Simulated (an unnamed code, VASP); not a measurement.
# TiBr2 (2H-TiBr2 bilayer, 2H (AA')) in two plane-wave programs

One calculation is typed for both programs; each brings its own data sets and cutoff. How far apart do they land? The structure shown is the end of the unnamed-code relaxation below.

Main program and level: unnamed code; plane waves, with VASP 6.6.1 beside it; single point at PBE with D4.

## Step 1: The structure

The cell holds 6 atoms: 4 Br and 2 Ti. Its edges and angles: a = 3.433 Å, b = 3.433 Å, c = 51.603 Å, α = 90.0°, β = 90.0°, γ = 120.0°. Vacuum lies along c.

## Step 2: unnamed code: relaxation, PBE with D4

The unnamed code runs on its default PAW (the set named soft_2) files.

This run makes the geometry at which the two programs are then compared.

File input.yaml:

```yaml
crystal:
  lattice:
    - [3.61416, 0.0, 0.0]
    - [-1.80708, 3.1299543733, 0.0]
    - [0.0, 0.0, 51.6032940707]
  atoms:
    - { symbol: Br, position: [0.3333333333, 0.6666666667, 0.4001682523] }
    - { symbol: Ti, position: [0.0, 0.0, 0.4345812399] }
    - { symbol: Br, position: [0.3333333333, 0.6666666667, 0.4689942274] }
    - { symbol: Br, position: [0.0, 0.0, 0.5310057726] }
    - { symbol: Ti, position: [0.3333333333, 0.6666666667, 0.5654187601] }
    - { symbol: Br, position: [0.0, 0.0, 0.5998317477] }
  periodic: [true, true, false]
kpoints:
  mp_grid: { grid: [12, 12, 1] }
hamiltonian:
  xc: pbe
  dispersion: d4
scf:
  occupations: { method: fermi_dirac, width: 0.05 }
  convergence: { dr2_threshold: 1.0e-09 }
relax:
  f_tol: 0.004
  max_steps: 90
  cell: {}
output:
  write_potential: true
  write_density: true
  volumetric_format: npy
```

The run is started by

```console
dft run input.yaml --threads 4 --pin off --max-ram 6144MiB --backend cpu --events-out ev --progress --plain --runs-dir out
```

Numbers of over 12 decimals in the logs are rounded to 6 here.

What it wrote:

```text
Warning: relax.cell: scf.convergence.dr2_threshold = 1e-9 eV is looser than the 1.45552021194e-10 eV advised for a relaxation that steers and ends on the stress (1e-10 eV for each atom of the cell: 6, times the square of relax.cell.stress_2d_tol = 0.05 N/m over 20.3 Å (the atoms' height at the walk's start and 5 Å past either face), 2.463e-2 GPa, over a crystal's default 0.05). What an SCF threshold leaves in a stress goes as its square root, and in the free energy as the threshold itself, and one threshold admits the most on a small cell: [figures from the program's tests cut] Set scf.convergence.dr2_threshold to 1.45552021194e-10 eV or tighter. [rest of the remark cut]
Engine: dft, x86_64-unknown-linux-gnu
Pseudopotentials: kind: paw
Pseudopotential: Br, paw, valence charge 7, recommended cutoff 420 eV (normal), Br.paw
Pseudopotential: Ti, paw, valence charge 12, recommended cutoff 420 eV (normal), Ti.paw
Functional definition: PBE
  parameter kappa = 0.804
  parameter beta = 0.066725
  exchange = pbe_x(kappa = kappa, mu = beta*pi^2/3)
  correlation = pbe_c(beta = beta)
Crystal: 6 atoms, lattice volume = 583.745 Å³
Basis set: ecut = 420 eV, 11249 PW (Γ), exchange–correlation on 50×50×720 points (8 copies of the dense FFT grid, shifted against one another)
Bands: 32, of which v1, the nominal top of the filled ones, is band 26 counted from 1 (25 counted from 0)
Symmetry: 12 space group operations
Space group: P-3m1 (ITA 164), of the structure as read, at distance tolerance 8.4e-5 Å
k-points: 19 of 144
Non-local potential: Br, projectors of the file, l = 0: 2, l = 1: 2, l = 2: 2
Non-local potential: Ti, projectors of the file, l = 0: 3, l = 1: 2, l = 2: 3, l = 3: 1
PAW form: soft (Blöchl's): semilocal exchange-correlation on the pseudo side does not see the compensation charge
PAW one-centre angular grid: Br, 110 points (default); XC on 64 Gauss nodes
PAW one-centre angular grid: Ti, 590 points (default); XC on 64 Gauss nodes
Initial density: superposition of atomic densities (neutral atoms: chi_scale 0, normalization atom), corrected by the library's trained network
Initial wavefunctions: pseudopotential atomic-orbital guess
Functional: x = pbe(κ = 0.804, μ = 0.219515), c = pbe(β = 0.066725)
SCF iter   1: F=—  HF=-16139.704087 eV  |F-HF|=—  |Δ(HF+E_count)|=         —  Δρ=2.05e-3  dr2=1.64e-2  ethr=1.77e-3  ⟨swp⟩=13.5  Hψ=3766  notcnv=0
preconditioner: auto → Resta (q_TF=auto, 1.823 Å⁻¹)  ε∞=2.4  [insulator: Δε(μ)=0.595 eV  Ē_g=7.703 eV  σ=0.050 eV  W_gap=0.99  n_scr=28 (ndim 8)  ℏωp=9.2 eV  f_vac=0.727  D(μ)=0.02/eV (n_scr^D=0)  ε∞_Penn≈2.4  vacuum switching on, ρ_ref=4.3e-3 e/Å³]
SCF iter   2: F=—  HF=-16139.708589 eV  |F-HF|=—  |Δ(HF+E_count)|=   4.50e-3  Δρ=1.00e-3  dr2=3.56e-3  ethr=3.15e-5  ⟨swp⟩=3.3  Hψ=1682  notcnv=0
SCF iter   3: F=—  HF=-16139.711734 eV  |F-HF|=—  |Δ(HF+E_count)|=   3.15e-3  Δρ=6.41e-4  dr2=3.78e-3  ethr=6.85e-6  ⟨swp⟩=3.2  Hψ=1331  notcnv=0
SCF iter   4: F=—  HF=-16139.711526 eV  |F-HF|=—  |Δ(HF+E_count)|=   2.08e-4  Δρ=1.84e-4  dr2=1.31e-4  ethr=6.85e-6  ⟨swp⟩=2.5  Hψ=1034  notcnv=0
SCF iter   5: F=—  HF=-16139.711713 eV  |F-HF|=—  |Δ(HF+E_count)|=   1.87e-4  Δρ=5.15e-5  dr2=3.99e-5  ethr=2.53e-7  ⟨swp⟩=2.9  Hψ=1213  notcnv=0
SCF iter   6: F=—  HF=-16139.711736 eV  |F-HF|=—  |Δ(HF+E_count)|=   2.33e-5  Δρ=2.60e-5  dr2=4.36e-6  ethr=7.67e-8  ⟨swp⟩=2.7  Hψ=918  notcnv=0
SCF iter   7: F=—  HF=-16139.711778 eV  |F-HF|=—  |Δ(HF+E_count)|=   4.12e-5  Δρ=1.35e-5  dr2=1.48e-6  ethr=8.39e-9  ⟨swp⟩=3.5  Hψ=1397  notcnv=0
SCF iter   8: F=—  HF=-16139.711778 eV  |F-HF|=—  |Δ(HF+E_count)|=   6.96e-8  Δρ=4.49e-6  dr2=1.49e-7  ethr=2.84e-9  ⟨swp⟩=2.4  Hψ=806  notcnv=0
SCF iter   9: F=—  HF=-16139.711778 eV  |F-HF|=—  |Δ(HF+E_count)|=   5.32e-8  Δρ=5.27e-7  dr2=2.10e-9  ethr=2.87e-10  ⟨swp⟩=2.7  Hψ=1183  notcnv=0
SCF iter  10: F=-16139.711778 eV  HF=-16139.711778 eV  |F-HF|=3.67e-10  |Δ(HF+E_count)|=   2.10e-9  Δρ=2.43e-7  dr2=5.36e-10  ethr=1.92e-12  ⟨swp⟩=12.9  Hψ=5671  notcnv=0
SCF 1 converged in 10 iterations: F = -16139.711778 eV  dr2 = 5.36e-10
  greatest PAW one-centre occupation: 0.999 electrons in one spin orbital (limit 2), on the Ti atom at site 4 (counted from 0), in its partial waves of l = 0
[...]
SCF iter   5: F=—  HF=-16140.279518 eV  |F-HF|=—  |Δ(HF+E_count)|=   2.24e-5  Δρ=3.20e-5  dr2=1.10e-5  ethr=1.27e-8  ⟨swp⟩=3.1  Hψ=1338  notcnv=0
SCF iter   6: F=—  HF=-16140.279514 eV  |F-HF|=—  |Δ(HF+E_count)|=   3.28e-6  Δρ=4.91e-6  dr2=1.24e-7  ethr=1.27e-8  ⟨swp⟩=2.8  Hψ=1032  notcnv=0
SCF iter   7: F=—  HF=-16140.279555 eV  |F-HF|=—  |Δ(HF+E_count)|=   4.06e-5  Δρ=1.48e-6  dr2=1.24e-8  ethr=2.39e-10  ⟨swp⟩=3.1  Hψ=1277  notcnv=0
SCF iter   8: F=-16140.279555 eV  HF=-16140.279555 eV  |F-HF|=4.69e-10  |Δ(HF+E_count)|=  5.93e-10  Δρ=3.41e-7  dr2=8.63e-10  ethr=1.92e-12  ⟨swp⟩=10.9  Hψ=5772  notcnv=0
SCF 6 converged in 8 iterations: F = -16140.279555 eV  dr2 = 8.63e-10
relax step   6: F+E_penalty+E_count = -16140.27955486 eV  Δ(F+E_penalty+E_count) = -3.043e-4 eV  max|allowed force component| = 9.239e-3 eV/Å  Δτ_max = 0.0267 Å  P = -0.002 N/m  Ω = 526.613 Å³  energy of the carried Pulay correction = +1.211e-3 eV  fix = [c, alpha, beta]  reactions: c -0.000 N/m  (8 SCF iters, accepted)
[...]
relax step   7: F+E_penalty+E_count = -16140.27957413 eV  Δ(F+E_penalty+E_count) = -1.926e-5 eV  max|allowed force component| = 2.473e-3 eV/Å  Δτ_max = 0.0047 Å  P = +0.002 N/m  Ω = 526.601 Å³  energy of the carried Pulay correction = +1.212e-3 eV  fix = [c, alpha, beta]  reactions: c +0.000 N/m  (7 SCF iters, accepted)
[...]
relax step   8: F+E_penalty+E_count = -16140.27784698 eV  Δ(F+E_penalty+E_count) = +1.727e-3 eV  max|allowed force component| = 2.477e-3 eV/Å  Δτ_max = 0.0000 Å  P = +0.014 N/m  Ω = 526.601 Å³  fix = [c, alpha, beta]  reactions: c +0.000 N/m  stress off target by 1.39e-2 N/m on what of the cell is left free  SCF on the basis re-selected at this cell (its energy is not comparable with the rows above)  (5 SCF iters)
basis re-selected at this cell: Δ(F+E_penalty+E_count) = +1.727e-3 eV, ΔP = +0.011 N/m vs the last step (what re-selecting the basis moved, of the pressure what is left beyond the Pulay correction that the steps carried, after the strain that the cell walked since its last selection, with what the two solves' SCF thresholds leave and, on support functions, any second-order correction that the steps lacked; it is no measure of the basis error at this ecutwfc). The dense FFT grid was sized anew with the basis: this SCF ran on 24×24×360 points, the steps before it on 25×25×360, so part of this shift can come from that change (see relax.cell in the input reference). [rest of the remark cut]
SCF converged after 5 iterations
Free energy (F): -16140.277847 eV
Harris-Foulkes:  -16140.277847 eV  (|F-HF|=7.35e-10)
Internal energy: -16140.277759 eV  (E = F + TS)
E sigma→0 (E₀):  -16140.277803 eV
Entropy (-TS):   -0.000088 eV (-0.015 meV/atom)
Fermi energy:    -3.524303 eV
--- Per-component energies (eV) ---
  E_band       = -1090.891075
  E_kinetic    = 1082.066337
  E_local      = -213265.577682  (includes V_loc(G=0)·N_el)
  E_nonlocal   = 300.677423
  E_hartree    = 105920.862768
  E_xc         = -1254.186240
  E_vxc        = -660.229731  (∫ρ·V_xc dr)
  E_paw        = -11083.129469  (= ΣΔE_a)
  E_vpaw       = -389.553562  (= ΣTr[D̂ρ^β])
  E_aug_tail   = 0.000199  (compensation charges beyond the density's cutoff)
  E_ewald      = 102160.497890
  E_disp       = -1.488985  (pairwise vdW)
  E_smearing   = -0.000088  (= −TS)
  E_closure    = 0.000000  (closes the sum)
  Σ components = -16140.277847   (vs F -16140.277847, Δ=0.00e0)
--- Forces (eV/Å), atoms counted from 1 ---
  atom   1  Br    -0.00000000     0.00000000    -0.00158910
  atom   2  Ti     0.00000000    -0.00000000     0.00247726
  atom   3  Br    -0.00000000     0.00000000    -0.00072376
  atom   4  Br     0.00000000     0.00000000     0.00072376
  atom   5  Ti     0.00000000     0.00000000    -0.00247726
  atom   6  Br     0.00000000     0.00000000     0.00158910
  max |Σ_I F_I| component: 4.63e-18 eV/Å
--- 2D stress c σ (N/m, compression-positive) ---
        0.013884       0.000000       0.000000
       -0.000000       0.013884       0.000000
        0.000000       0.000000       0.000000
  P = ½ c Tr σ = 0.0139 N/m
--- Band table (eV; the first three rows and the last of 19) ---
  k-point 0: bands = [... 22 lower, -6.8064, -6.8064, -4.1989, -4.0140, -2.8611, -2.8611, -2.8305, -2.8305, ... 2 higher]
  k-point 1: bands = [... 22 lower, -6.9476, -6.9111, -4.1979, -4.0596, -2.9357, -2.8912, -2.8637, -2.8306, ... 2 higher]
  k-point 2: bands = [... 22 lower, -7.2101, -7.1715, -4.2533, -4.2183, -3.0567, -2.9101, -2.8414, -2.8072, ... 2 higher]
  k-point 18: bands = [... 22 lower, -7.9033, -7.9033, -3.8774, -3.8375, -2.8226, -2.8226, -2.4386, -2.2188, ... 2 higher]
  the weakly bound empty levels are not read free of the cell's end (no_gap_told)
--- Relaxed structure (7 steps of the walk, 7 accepted, 1 SCFs on fresh bases) ---
  F+E_penalty+E_count = -16140.27784698 eV   max|allowed force component| = 2.477e-3 eV/Å   (the final SCF, on the basis selected at the relaxed cell)
  cell:  # Å, volume = 526.6007 Å³
    - [3.432707, 0.0, 0]
    - [-1.716353, 2.972811, 0]
    - [0, 0, 51.6032940707]
  atoms:
    - { symbol: Br, position: [0.333333, 0.666667, 0.402397] }
    - { symbol: Ti, position: [9.836053010169477e-18, -5.0885221963063406e-17, 0.435134] }
    - { symbol: Br, position: [0.333333, 0.666667, 0.467844] }
    - { symbol: Br, position: [1.0467642101547796e-17, -5.0885221963063406e-17, 0.532156] }
    - { symbol: Ti, position: [0.333333, 0.666667, 0.564866] }
    - { symbol: Br, position: [6.8964234306207186e-18, -5.0885221963063406e-17, 0.597603] }
```

Elapsed: 45 s, on 4 threads of Intel Xeon Platinum 8375C at 2.90GHz (Ice Lake), shared host; peak memory 1.2 GiB.

The column dr2 measures how far the density is from self-consistency, as an energy; F and HF (Harris–Foulkes) agree once it is small.

(Part 1 of 2 ends here.)

[Lines on the potential files, build, host, timing and source positions are cut from VASP's logs without a mark.]

[Logs are printed without paths, hosts, clocks, repeated set-up lines and the standing remarks that a program may print on its own settings, such as how far it seeks lower states.]

[Hosts, paths, dates, database ids (printed as entryN), source tags and the programs' standing remarks are cut or masked in the printed files.]
